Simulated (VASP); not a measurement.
Method: PBE GGA with D4 dispersion, VASP's PBE PAW potentials (set 64) (plane waves; VASP).

A VASP calculation is set up with these files.

**POSCAR**
```
MoSe2
12.8159520
  0.1280823076  -0.2218450970   0.0000000000
  0.1280823076   0.2218450970   0.0000000000
  0.0000000000   0.0000000000   0.9999999696
Mo Se
2 4
Direct
  0.3333330000   0.6666670000   0.2500000000
  0.6666670000   0.3333330000   0.7500000000
  0.3333330000   0.6666670000   0.8807117970
  0.6666670000   0.3333330000   0.3807117970
  0.6666670000   0.3333330000   0.1192882030
  0.3333330000   0.6666670000   0.6192882030
```

KPOINTS:
```
K-points
0
Gamma
 9 9 2
0 0 0
```

INCAR:
```
SYSTEM = MoSe2
PREC = Accurate; ENCUT = 520; LREAL = .FALSE.
LASPH = .TRUE.
EDIFF = 1E-7; NELM = 100; ALGO = Normal
LMAXMIX = 4
ISMEAR = -5
GGA = PE; IVDW = 13
ISIF = 2
LWAVE = .FALSE.; LCHARG = .TRUE.; LORBIT = 11
NEDOS = 601
LEFG = .TRUE.
```

POTCAR, in this order: Mo_sv Se (PBE.64 set). Program: vasp_std.

Q: Predict the energy per atom (σ→0), dispersion energy.

A: 
| Item | Result |
|---|---|
| energy per atom (σ→0) | -7.114 eV/atom |
| dispersion energy | -2.848 eV |

File OSZICAR:
```
...
DAV:   9    -0.398419145038E+02   -0.48840E-02   -0.14581E-01  1985   0.184E+00    0.954E-01
DAV:  10    -0.398372248785E+02    0.46896E-02   -0.33185E-02  1855   0.102E+00    0.129E-01
DAV:  11    -0.398374639243E+02   -0.23905E-03   -0.10543E-03  1794   0.181E-01    0.551E-02
DAV:  12    -0.398374505147E+02    0.13410E-04   -0.25856E-04  1920   0.902E-02    0.131E-02
DAV:  13    -0.398374639825E+02   -0.13468E-04   -0.43967E-05  1755   0.369E-02    0.127E-02
DAV:  14    -0.398374644331E+02   -0.45057E-06   -0.80084E-06  1893   0.158E-02    0.244E-03
DAV:  15    -0.398374645232E+02   -0.90134E-07   -0.27908E-07  1581   0.239E-03
   1 F= -.42685346E+02 E0= -.42685346E+02  d E =0.000000E+00
```

The compound is MoSe2 in the 2H layered structure. It was relaxed first.
